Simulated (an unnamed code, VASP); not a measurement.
# TiW (Ti-W-W-Ti stack, (111) layers) in two plane-wave programs, part 3 of 3

One calculation is typed for both programs; each brings its own data sets. How far apart do they land? The cell is taken from a series of runs on this material, whose earlier steps may have relaxed, scaled, displaced or heated it; both programs get it as it stands.

VASP 6.6.1 and the unnamed code.

So far: Set-up; the unnamed code: zone-centre phonons, PBEsol; VASP: zone-centre phonons, PBEsol.

### Step 3. VASP: zone-centre phonons, PBEsol (continued)

Level of this step: PBEsol; plane waves and PAW (Ti_sv, W) (VASP).

Numbers of over 12 decimals in the logs are rounded to 6 here.

OUTCAR, selected parts (step 3):

```text
ion  position               nearest neighbor table
   1  0.000  0.000  0.142-   3 2.88   3 2.88   3 2.88
   2  0.000  0.000  0.334-   4 2.88   4 2.88   4 2.88
   3  0.333  0.667  0.206-   1 2.88   1 2.88   1 2.88   4 2.90   4 2.90   4 2.90
   4  0.667  0.333  0.270-   2 2.88   2 2.88   2 2.88   3 2.90   3 2.90   3 2.90

  LATTYP: Found a hexagonal cell.
 ALAT       =     2.7605067240
 C/A-ratio  =    13.6177178738

 Subroutine GETGRP returns: Found 12 space group operations
 (whereof  6 operations were pure point group operations)

The static configuration has the point symmetry C_3v.
 The point group associated with its full space group is D_3d.

 Found      7 irreducible k-points:

   k-points           NKPTS =      7   k-points in BZ     NKDIM =      7   number of bands    NBANDS=     24

   dimension x,y,z NGX =    24 NGY =   24 NGZ =  300
   dimension x,y,z NGXF=    48 NGYF=   48 NGZF=  600

   ENCUT  =  600.0 eV  44.10 Ry    6.64 a.u.   5.51  5.51 75.08*2*pi/ulx,y,z

   NELECT =      36.0000    total number of electrons

 k-points in reciprocal lattice and weights: Automatic mesh
   0.00000000  0.00000000  0.00000000       0.028
   0.16666667  0.00000000  0.00000000       0.167
   0.33333333 -0.00000000  0.00000000       0.167
   0.50000000 -0.00000000  0.00000000       0.083
   0.16666667  0.16666667  0.00000000       0.167
   0.33333333  0.16666667  0.00000000       0.333
   0.33333333  0.33333333  0.00000000       0.056

 average (electrostatic) potential at core
       1 -81.4770       2 -81.4769       3 -46.1492       4 -46.1492

  Total       -1.8278539     -1.8278539      0.3877881      0.0000000      0.0000000      0.0000000
  in kB      -11.8045836    -11.8045836      2.5043996      0.0000000      0.0000000      0.0000000
  external PRESSURE =      -7.0349225 kB  Pullay stress =       0.0000000 kB

  energy-cutoff  :      600.00
  volume of cell :      248.09
      direct lattice vectors                 reciprocal lattice vectors
     2.760506724  0.000000000  0.000000000     0.362252333  0.209146482  0.000000000
    -1.380253362  2.390668950  0.000000000     0.000000000  0.418292964  0.000000000
     0.000000000  0.000000000 37.591801756     0.000000000  0.000000000  0.026601545

 POSITION                                       TOTAL-FORCE (eV/Angst)
 -----------------------------------------------------------------------------------
      0.00000      0.00000      5.33737        -0.000000     -0.000000     -0.120914
      0.00000      0.00000     12.55853         0.000000      0.000000      0.120914
     -0.00000      1.59378      7.73699         0.000000     -0.000000      0.193526
      1.38025      0.79689     10.15891         0.000000      0.000000     -0.193526
 -----------------------------------------------------------------------------------
    total drift:                               -0.000000     -0.000000      0.000020

 Eigenvectors and eigenvalues of the dynamical matrix
 ----------------------------------------------------

   1 f  =    6.887462 THz    43.275197 2PiTHz  229.740987 cm-1    28.484239 meV
             X         Y         Z           dx          dy          dz
      0.000000  0.000000  5.337369     0.000000   -0.000000   -0.496677
      0.000000  0.000000 12.558531     0.000000   -0.000000    0.496677
     -0.000000  1.593779  7.736989     0.000000    0.000000    0.503301
      1.380253  0.796890 10.158911     0.000000   -0.000000   -0.503301

   2 f  =    6.364202 THz    39.987460 2PiTHz  212.286928 cm-1    26.320213 meV
             X         Y         Z           dx          dy          dz
      0.000000  0.000000  5.337369     0.000000   -0.000000   -0.629905
      0.000000  0.000000 12.558531     0.000000   -0.000000   -0.629905
     -0.000000  1.593779  7.736989     0.000000   -0.000000    0.321277
      1.380253  0.796890 10.158911     0.000000   -0.000000    0.321277

   3 f  =    3.817737 THz    23.987550 2PiTHz  127.346004 cm-1    15.788885 meV
             X         Y         Z           dx          dy          dz
      0.000000  0.000000  5.337369    -0.000000    0.000000    0.503301
      0.000000  0.000000 12.558531    -0.000000    0.000000   -0.503301
     -0.000000  1.593779  7.736989    -0.000000   -0.000000    0.496677
      1.380253  0.796890 10.158911    -0.000000   -0.000000   -0.496677

   4 f  =    0.013121 THz     0.082443 2PiTHz    0.437678 cm-1     0.054265 meV
             X         Y         Z           dx          dy          dz
      0.000000  0.000000  5.337369    -0.284445    0.143264   -0.000000
      0.000000  0.000000 12.558531    -0.284445    0.143264   -0.000000
     -0.000000  1.593779  7.736989    -0.563843    0.283986   -0.000000
      1.380253  0.796890 10.158911    -0.563843    0.283986   -0.000000

   5 f  =    0.013121 THz     0.082443 2PiTHz    0.437678 cm-1     0.054265 meV
             X         Y         Z           dx          dy          dz
      0.000000  0.000000  5.337369     0.143264    0.284445   -0.000000
      0.000000  0.000000 12.558531     0.143264    0.284445   -0.000000
     -0.000000  1.593779  7.736989     0.283986    0.563843   -0.000000
      1.380253  0.796890 10.158911     0.283986    0.563843   -0.000000

   6 f/i=    0.001427 THz     0.008968 2PiTHz    0.047609 cm-1     0.005903 meV
             X         Y         Z           dx          dy          dz
      0.000000  0.000000  5.337369     0.000000    0.000000    0.321277
      0.000000  0.000000 12.558531     0.000000    0.000000    0.321277
     -0.000000  1.593779  7.736989     0.000000    0.000000    0.629905
      1.380253  0.796890 10.158911     0.000000    0.000000    0.629905

   7 f/i=    1.035413 THz     6.505692 2PiTHz   34.537663 cm-1     4.282123 meV
             X         Y         Z           dx          dy          dz
      0.000000  0.000000  5.337369     0.000018   -0.039736   -0.000000
      0.000000  0.000000 12.558531    -0.000018    0.039736   -0.000000
     -0.000000  1.593779  7.736989    -0.000328    0.705989   -0.000000
      1.380253  0.796890 10.158911     0.000328   -0.705989   -0.000000

   8 f/i=    1.035413 THz     6.505692 2PiTHz   34.537663 cm-1     4.282123 meV
             X         Y         Z           dx          dy          dz
      0.000000  0.000000  5.337369    -0.039736   -0.000018   -0.000000
      0.000000  0.000000 12.558531     0.039736    0.000018   -0.000000
     -0.000000  1.593779  7.736989     0.705989    0.000328   -0.000000
      1.380253  0.796890 10.158911    -0.705989   -0.000328   -0.000000

   9 f/i=    1.738281 THz    10.921939 2PiTHz   57.982800 cm-1     7.188948 meV
             X         Y         Z           dx          dy          dz
      0.000000  0.000000  5.337369    -0.000022    0.705989   -0.000000
      0.000000  0.000000 12.558531     0.000022   -0.705989   -0.000000
     -0.000000  1.593779  7.736989    -0.000001    0.039736   -0.000000
      1.380253  0.796890 10.158911     0.000001   -0.039736   -0.000000

  10 f/i=    1.738281 THz    10.921939 2PiTHz   57.982800 cm-1     7.188948 meV
             X         Y         Z           dx          dy          dz
      0.000000  0.000000  5.337369     0.705989    0.000022   -0.000000
      0.000000  0.000000 12.558531    -0.705989   -0.000022   -0.000000
     -0.000000  1.593779  7.736989     0.039736    0.000001    0.000000
      1.380253  0.796890 10.158911    -0.039736   -0.000001   -0.000000

  11 f/i=    2.821239 THz    17.726368 2PiTHz   94.106404 cm-1    11.667702 meV
             X         Y         Z           dx          dy          dz
      0.000000  0.000000  5.337369    -0.000058    0.631321   -0.000000
      0.000000  0.000000 12.558531    -0.000058    0.631321   -0.000000
     -0.000000  1.593779  7.736989     0.000029   -0.318486   -0.000000
      1.380253  0.796890 10.158911     0.000029   -0.318486   -0.000000

  12 f/i=    2.821239 THz    17.726368 2PiTHz   94.106404 cm-1    11.667702 meV
             X         Y         Z           dx          dy          dz
      0.000000  0.000000  5.337369     0.631321    0.000058   -0.000000
      0.000000  0.000000 12.558531     0.631321    0.000058   -0.000000
     -0.000000  1.593779  7.736989    -0.318486   -0.000029    0.000000
      1.380253  0.796890 10.158911    -0.318486   -0.000029   -0.000000

 ELASTIC MODULI CONTR FROM IONIC RELAXATION (kBar)
 Direction    XX          YY          ZZ          XY          YZ          ZX
 --------------------------------------------------------------------------------
 XX        -123.0788   -123.0788   -304.7580     -0.0000     -0.0000     -0.0000
 YY        -123.0788   -123.0788   -304.7580     -0.0000     -0.0000     -0.0000
 ZZ        -304.7580   -304.7580   -755.2209     -0.0000     -0.0000     -0.0000
 XY          -0.0000     -0.0000     -0.0000     -0.0000     -0.0000     -0.0000
 YZ          -0.0000     -0.0000     -0.0000     -0.0000     -0.0000     -0.0000
 ZX          -0.0000     -0.0000     -0.0000     -0.0000     -0.0000     -0.0000
 --------------------------------------------------------------------------------
```

### Step 4. Side by side

Known differences besides the potentials themselves: the unnamed code cuts the interaction across the vacuum, VASP repeats the sheet without a dipole correction; VASP's run holds the zone centre alone; the data sets hold 52 valence electrons in the unnamed code (on its PAW soft_1 files) and 36 in VASP; the cutoff is 420 eV in the unnamed code and 600 eV in VASP; the unnamed code makes its cores anew for this functional, VASP keeps those of its PBE data sets. Total energies have different zeros and are not compared.

Compared:

| quantity | unnamed code | VASP | difference |
| --- | --- | --- | --- |
| optical mode 1 to 2 (imaginary, printed as negative) (cm⁻¹) | -93.4 | -94.1 | +0.7 |
| optical mode 3 to 4 (imaginary, printed as negative) (cm⁻¹) | -53.9 | -58.0 | +4.1 |
| optical mode 5 to 6 (imaginary, printed as negative) (cm⁻¹) | -31.2 | -34.5 | +3.3 |
| optical mode 7 (cm⁻¹) | 129.1 | 127.3 | +1.38 % |
| optical mode 8 (cm⁻¹) | 213.6 | 212.3 | +0.64 % |
| optical mode 9 (cm⁻¹) | 231.6 | 229.7 | +0.82 % |

Modes are paired by rising frequency, not by their patterns, so a pair may set unlike modes beside each other; they are those without the splitting of longitudinal modes. Where the cell holds vacuum, a pressure given here is an average over it and none of the material.

### Step 5. What came out

```json
{"r.m.s. difference of the optical zone-centre modes, each program's sorted by frequency (zone-centre phonons, PBEsol)": "2.7 cm⁻¹", "difference in optical mode 7 (zone-centre phonons, PBEsol)": "+1.4 %"}
```

The r.m.s. difference of the optical zone-centre modes, each program's sorted by frequency is 2.7 cm⁻¹ (zone-centre phonons, PBEsol). The data sets hold unlike numbers of valence electrons (52 in the unnamed code and 36 in VASP), so part of the differences may come from the potentials. Among the rows given in per cent, the largest difference of the zone-centre phonons, PBEsol pair is in optical mode 7, +1.4 %. How closely two codes agree says nothing of how well the functional describes the real material.

What the underlying runs cost (DFPT phonons, PBEsol, TiW, 4 atoms, k-mesh 6×6×1), on shared hosts:

| program | cutoff | q-mesh | hardware | wall time |
| --- | --- | --- | --- | --- |
| VASP | 600 eV | – | 2 MPI ranks of Intel Xeon Platinum 8488C (Sapphire Rapids) | not given |
| unnamed code | 420 eV | 2×2×1 | 4 threads of Arm Neoverse V1 | 1.9 min |

[Lines on the potential files, build, host, timing and source positions are cut from VASP's logs without a mark.]

[Logs are printed without paths, hosts, clocks, repeated set-up lines and the standing remarks that a program may print on its own settings, such as how far it seeks lower states.]

[Hosts, paths, dates, database ids (printed as entryN), source tags and the programs' standing remarks are cut or masked in the printed files.]

[VASP runs that did not converge can be left out without a line of their own.]
